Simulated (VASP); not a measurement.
Data:

```
CELL_PARAMETERS angstrom
      0.00000     1.93611     1.93611
      1.93611     0.00000     1.93611
      1.93611     1.93611     0.00000
ATOMIC_POSITIONS crystal
  Ir 0.00000 0.00000 0.00000
```

Computed with PBE GGA, VASP's PBE PAW potentials (set 64) (plane waves; VASP 6.6.1). Settings: 480 eV cut-off, 16×16×16 Γ-centred mesh, first-order Methfessel-Paxton smearing of 0.10 eV, potentials Ir.

Stress in GPa, positive for a compressed cell; the cube axes lie along x, y and z, and the ions stay on their sites.

```tsv
strain	σxx	σyy	σzz
none	0.25	0.25	0.25
εxx = -2.0 %, εzz = -2.0 %	18.60	10.90	18.60
εzz = +0.5 %	-0.89	-0.89	-2.62
εxx = +2.0 %	-10.59	-4.11	-4.11
εxx = -2.0 %, εyy = -2.0 %	18.60	18.60	10.90
εxx = +1.0 %, εyy = +1.0 %, εzz = +1.0 %	-9.43	-9.43	-9.43
```

**Question.** Fit C11 and C12 to these rows, and predict the stress for εxx = +4.0 %.

**Answer.** Least squares on Δσ_i = −C11 ε_i − C12 (ε_j + ε_k) over all components shown gives C11 = 617 GPa and C12 = 253 GPa, and so σxx, σyy, σzz = -24.42, -9.85, -9.85 GPa. The run gave -19.80, -7.92, -7.92 GPa; the difference holds the non-linear terms and numerical noise.

Left out are shears, moved atoms, failed runs and, from the fit, strains over 2.5 %.

The compound is Ir in the fcc structure.
